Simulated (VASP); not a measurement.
All values below come from r2SCAN meta-GGA, VASP's PBE PAW potentials (set 64) (plane waves; VASP 6.6.1).

The input files of a VASP run:

File POSCAR:
```
ZrO2(111) slab
53.5301630
  0.0672620821   0.0000000000   0.0000000000
 -0.0336310411   0.0582506697   0.0000000000
  0.0000000000   0.0000000000   0.4999999959
O Zr
8 4
Cart
 -0.0000000336   0.0388337992   0.1536045816
  0.0672620821   0.0000000000   0.2083588774
  0.0336310747   0.0194168705   0.1820764047
  0.0336310747   0.0194168705   0.2640215789
 -0.0000000336   0.0388337992   0.2359784170
 -0.0000000336   0.0388337992   0.3179235912
  0.0000000000   0.0000000000   0.2916411185
  0.0336310747   0.0194168705   0.3463954143
 -0.0336310411   0.0582506697   0.1682869508
  0.0336310747   0.0194168705   0.2222762576
 -0.0000000336   0.0388337992   0.2777237383
  0.0672620821   0.0000000000   0.3317130451
```

INCAR:
```
SYSTEM=ZrO2(111) slab
LREAL=.FALSE.
ISMEAR=0
LCHARG=.FALSE.
SIGMA=0.05
LMAXMIX=4   ! l cut-off of mixed one-centre charges
LASPH=.TRUE.   ! aspherical one-centre terms
METAGGA=R2SCAN
LWAVE=.FALSE.
LDIPOL=.TRUE.
LVHAR=.TRUE.
EDIFF=1E-6
DIPOL=0.5 0.5 0.5
NELM=100
PREC=Normal
LMIXTAU=.TRUE.
NELMIN=4
ALGO=Normal
ENCUT=450   ! plane-wave cut-off (eV)
LORBIT=11   ! lm-projected
IDIPOL=3
```

File KPOINTS:
```
Automatic mesh
0
Gamma
6 6 1
0 0 0
```

POTCAR, in this order: O Zr_sv (PBE.64 set). Program: vasp_std. Read from the step before: WAVECAR.

Output

### OUTCAR
```
 ion  position               nearest neighbor table
   1  0.333  0.667  0.307-   9 2.22   9 2.22   9 2.22
   2  0.000  0.000  0.417-   9 2.15  10 2.21  10 2.21  10 2.21
   3  0.667  0.333  0.364-  10 2.15   9 2.21   9 2.21   9 2.21
   4  0.667  0.333  0.528-  11 2.20  11 2.20  11 2.20  10 2.23
   5  0.333  0.667  0.472-  10 2.20  10 2.20  10 2.20  11 2.23
   6  0.333  0.667  0.636-  11 2.15  12 2.21  12 2.21  12 2.21
   7  0.000  0.000  0.583-  12 2.15  11 2.21  11 2.21  11 2.21
   8  0.667  0.333  0.693-  12 2.22  12 2.22  12 2.22
   9  0.000  0.000  0.337-   2 2.15   3 2.21   3 2.21   3 2.21   1 2.22   1 2.22   1 2.22  10 3.56
                            10 3.56  10 3.56
  10  0.667  0.333  0.445-   3 2.15   5 2.20   5 2.20   5 2.20   2 2.21   2 2.21   2 2.21   4 2.23
                             9 3.56   9 3.56   9 3.56  11 3.62  11 3.62  11 3.62
  11  0.333  0.667  0.555-   6 2.15   4 2.20   4 2.20   4 2.20   7 2.21   7 2.21   7 2.21   5 2.23
                            12 3.56  12 3.56  12 3.56  10 3.62  10 3.62  10 3.62
  12  0.000  0.000  0.663-   7 2.15   6 2.21   6 2.21   6 2.21   8 2.22   8 2.22   8 2.22  11 3.56
                            11 3.56  11 3.56
  LATTYP: Found a hexagonal cell.
 ALAT       =     3.6005502199
 C/A-ratio  =     7.4336086558
 Subroutine PRICEL returns:
 Original cell was already a primitive cell.
 Subroutine GETGRP returns: Found 12 space group operations
The static configuration has the point symmetry D_3d.
The dynamic configuration has the point symmetry D_3d.
 Subroutine INISYM returns: Found 12 space group operations
 Subroutine IBZKPT returns following result:
 Found      7 irreducible k-points:

 Following reciprocal coordinates:
            Coordinates               Weight
  0.000000  0.000000  0.000000      1.000000
  0.166667 -0.000000  0.000000      6.000000
  0.333333 -0.000000  0.000000      6.000000
  0.500000 -0.000000  0.000000      3.000000
  0.166667  0.166667  0.000000      6.000000
  0.333333  0.166667  0.000000     12.000000
  0.333333  0.333333  0.000000      2.000000
   k-points           NKPTS =      7   k-points in BZ     NKDIM =      7   number of bands    NBANDS=     57
   number of dos      NEDOS =    301   number of ions     NIONS =     12
   total plane-waves  NPLWV =  56000
   dimension x,y,z NGX =    20 NGY =   20 NGZ =  140
   dimension x,y,z NGXF=    40 NGYF=   40 NGZF=  280
   ions per type =               8   4
   PREC   = normal    normal or accurate (medium, high low for compatibility)
   ISTART =      1    job   : 0-new  1-cont  2-samecut
   ICHARG =      0    charge: 1-file 2-atom 10-const
   ISPIN  =      1    spin polarized calculation?
   LNONCOLLINEAR =      F non collinear calculations
   LSORBIT =      F    spin-orbit coupling
   INIWAV =      1    electr: 0-lowe 1-rand  2-diag
   ENCUT  =  450.0 eV  33.07 Ry    5.75 a.u.   6.23  6.23 46.29*2*pi/ulx,y,z
   NELM   =    100;   NELMIN=  4; NELMDL=  0     # of ELM steps
   EDIFF  = 0.1E-05   stopping-criterion for ELM
   LREAL  =      F    real-space projection
   NLSPLINE    = F    spline interpolate recip. space projectors
   LMAXMIX     =    4 max onsite mixed and CHGCAR
   VOSKOWN=      0    Vosko Wilk Nusair interpolation
   EDIFFG = 0.1E-04   stopping-criterion for IOM
   NSW    =      0    number of steps for IOM
   NBLOCK =      1;   KBLOCK =      1    inner block; outer block
   IBRION =     -1    ionic relax: 0-MD 1-quasi-New 2-CG
   NFREE  =      0    steps in history (QN), initial steepest desc. (CG)
   ISIF   =      2    stress and relaxation
   ISYM   =      2    0-nonsym 1-usesym 2-fastsym
   TEIN   =    0.0    initial temperature
   TEBEG  =    0.0;   TEEND  =   0.0 temperature during run
   SMASS  =  -3.00    Nose mass-parameter (am)
   PSTRESS=    0.0 pullay stress
   NELECT =      96.0000    total number of electrons
   EFERMI =   0.00;   METHOD = LEGACY
   ISMEAR =     0;   SIGMA  =   0.05  broadening in eV -4-tet -1-fermi 0-gaus
   IALGO  =     38    algorithm
   LDIAG  =      T    sub-space diagonalisation (order eigenvalues)
   IMIX   =      4    mixing-type and parameters
...
```

File OSZICAR:
```
       N       E                     dE             d eps       ncg     rms          rms(c)
DAV:   1    -0.182015618098E+03   -0.18202E+03   -0.23037E-06   592   0.104E-02    0.103E-03
DAV:   2    -0.182015617941E+03    0.15629E-06   -0.16792E-07   476   0.297E-03    0.926E-04
DAV:   3    -0.182015621836E+03   -0.38951E-05   -0.29174E-07   460   0.373E-03    0.889E-04
DAV:   4    -0.182015617975E+03    0.38619E-05   -0.28234E-07   460   0.354E-03    0.880E-04
DAV:   5    -0.182015618665E+03   -0.69073E-06   -0.53818E-08   416   0.170E-03
   1 F= -.18201562E+03 E0= -.18201562E+03  d E =-.630003E-25
```

File OUTCAR:
```
------------------------ aborting loop because EDIFF is reached ----------------------------------------
  FORCE on cell =-STRESS in cart. coord.  units (eV):
  Direction    XX          YY          ZZ          XY          YZ          ZX
  --------------------------------------------------------------------------------------
  Total       -8.6359920     -8.6359914     -1.1991034      0.0000000      0.0000000     -0.0000000
  in kB      -46.0453615    -46.0453581     -6.3933766      0.0000000      0.0000000     -0.0000000
  external PRESSURE =     -32.8280321 kB  Pullay stress =       0.0000000 kB
  volume of cell :      300.49
      direct lattice vectors                 reciprocal lattice vectors
     3.600550220  0.000000000  0.000000000     0.277735329  0.160350573  0.000000000
    -1.800275110  3.118167841  0.000000000     0.000000000  0.320701146  0.000000000
     0.000000000  0.000000000 26.765081280     0.000000000  0.000000000  0.037362113
 POSITION                                       TOTAL-FORCE (eV/Angst)
 -----------------------------------------------------------------------------------
     -0.00000      2.07878      8.22248         0.000000     -0.000000      0.007171
      0.00000      0.00000     11.15348         0.000000     -0.000000      0.010628
      1.80028      1.03939      9.74658        -0.000000      0.000000      0.010728
      1.80028      1.03939     14.13312        -0.000000      0.000000     -0.020963
     -0.00000      2.07878     12.63196         0.000000      0.000000      0.020963
     -0.00000      2.07878     17.01850         0.000000     -0.000000     -0.010728
      0.00000      0.00000     15.61160        -0.000000      0.000000     -0.010628
      1.80028      1.03939     18.54260        -0.000000      0.000000     -0.007171
      0.00000      0.00000      9.00843        -0.000000     -0.000000      0.019521
      1.80028      1.03939     11.89848         0.000000     -0.000000      0.015244
     -0.00000      2.07878     14.86660        -0.000000      0.000000     -0.015244
      0.00000      0.00000     17.75665        -0.000000      0.000000     -0.019521
 -----------------------------------------------------------------------------------
    total drift:                               -0.000000      0.000000      0.000000
  FREE ENERGIE OF THE ION-ELECTRON SYSTEM (eV)
  ---------------------------------------------------
  free  energy   TOTEN  =      -182.0156186653 eV

  energy  without entropy=     -182.0156186653  energy(sigma->0) =     -182.01561867

 total charge

# of ion       s       p       d       tot
------------------------------------------
    1        1.573   3.475   0.000   5.048
    2        1.580   3.574   0.000   5.155
    3        1.581   3.577   0.000   5.157
    4        1.579   3.567   0.000   5.145
    5        1.579   3.567   0.000   5.145
    6        1.581   3.577   0.000   5.157
    7        1.580   3.574   0.000   5.155
    8        1.573   3.475   0.000   5.048
    9        2.156   6.034   1.222   9.411
   10        2.162   6.052   1.241   9.454
   11        2.162   6.052   1.241   9.454
   12        2.156   6.034   1.222   9.411
--------------------------------------------------
tot         21.259  52.557   4.924  78.740
```
(Selected blocks of OUTCAR.)

File OUTCAR:
```
 val. band max:       -1.0629006010   @ k =   0.5000  -0.0000   0.0000

 cond. band min:       3.0275086077   @ k =   0.0000   0.0000   0.0000


 Fermi energy:        -0.7024367373

 k-point     1 :       0.0000    0.0000    0.0000
  band No.  band energies     occupation
      1     -50.5958      2.00000
      2     -50.5743      2.00000
      3     -50.4936      2.00000
      4     -50.4930      2.00000
      5     -28.3633      2.00000
      6     -28.1873      2.00000
      7     -27.8982      2.00000
      8     -27.7638      2.00000
      9     -27.7638      2.00000
     10     -27.7413      2.00000
     11     -27.7321      2.00000
     12     -27.7321      2.00000
     13     -27.5667      2.00000
     14     -27.5667      2.00000
     15     -27.5663      2.00000
     16     -27.5662      2.00000
     17     -20.0173      2.00000
     18     -19.5381      2.00000
     19     -18.9799      2.00000
     20     -18.9039      2.00000
     21     -18.1337      2.00000
     22     -17.9114      2.00000
     23     -17.1802      2.00000
     24     -17.1791      2.00000
     25      -6.1940      2.00000
     26      -6.1939      2.00000
     27      -6.0030      2.00000
     28      -5.7913      2.00000
     29      -5.7912      2.00000
     30      -5.1193      2.00000
     31      -5.0864      2.00000
     32      -5.0863      2.00000
     33      -5.0090      2.00000
     34      -5.0090      2.00000
     35      -4.0611      2.00000
     36      -3.3091      2.00000
     37      -2.7904      2.00000
     38      -2.5973      2.00000
     39      -2.5972      2.00000
     40      -2.2788      2.00000
     41      -2.1558      2.00000
     42      -2.1557      2.00000
     43      -2.0650      2.00000
     44      -1.7991      2.00000
     45      -1.5074      2.00000
     46      -1.5073      2.00000
     47      -1.3969      2.00000
     48      -1.3969      2.00000
     49       3.0275      0.00000
     50       3.0275      0.00000
     51       3.3716      0.00000
...
```

At this cut-off the stress carries a Pulay error, which pulls relaxed volumes low.

The cell is a thin slab with vacuum, built from ZrO2 (fluorite, the high-temperature cubic form, which is unstable at 0 K; the monoclinic form is the stable one): (111) face.
